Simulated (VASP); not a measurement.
Here is the system:

```yaml
crystal:
  lattice:
    - [0.00000, 2.73421, 2.73421]
    - [2.73421, 0.00000, 2.73421]
    - [2.73421, 2.73421, 0.00000]
  atoms:
    - { symbol: Si, position: [0.00000, 0.00000, 0.00000] }
    - { symbol: Si, position: [0.25000, 0.25000, 0.25000] }
```

Level of theory: PBE GGA, VASP's PBE PAW potentials (set 64) (plane waves; VASP). Numerical set-up: 480 eV cut-off, 8×8×8 Γ-centred mesh, Gaussian smearing of 0.050 eV, potentials Si.

Stress in GPa, positive for a compressed cell; the cube axes lie along x, y and z, and the ions stay on their sites.

```
strain                                      σxx    σyy    σzz
----------------------------------------  -----  -----  -----
none                                       0.01   0.01   0.01
εxx = +1.5 %, εyy = +1.5 %, εzz = +1.5 %  -3.59  -3.59  -3.59
εxx = +2.0 %, εyy = +2.0 %                -3.85  -3.85  -2.01
εyy = +0.5 %                              -0.27  -0.75  -0.27
εxx = +1.0 %, εyy = +1.0 %, εzz = +1.0 %  -2.48  -2.48  -2.48
```

**Question.** Fit C11 and C12 to these rows, and predict the stress for εxx = +4.0 %, εyy = +4.0 %.

**Answer.** Least squares on Δσ_i = −C11 ε_i − C12 (ε_j + ε_k) over all components shown gives C11 = 143 GPa and C12 = 50 GPa, and so σxx, σyy, σzz = -7.70, -7.70, -4.01 GPa. The run gave -7.06, -7.06, -3.57 GPa; the difference holds the non-linear terms and numerical noise.

Left out are shears, moved atoms, failed runs and, from the fit, strains over 2.5 %.

The compound is Si in the diamond structure.
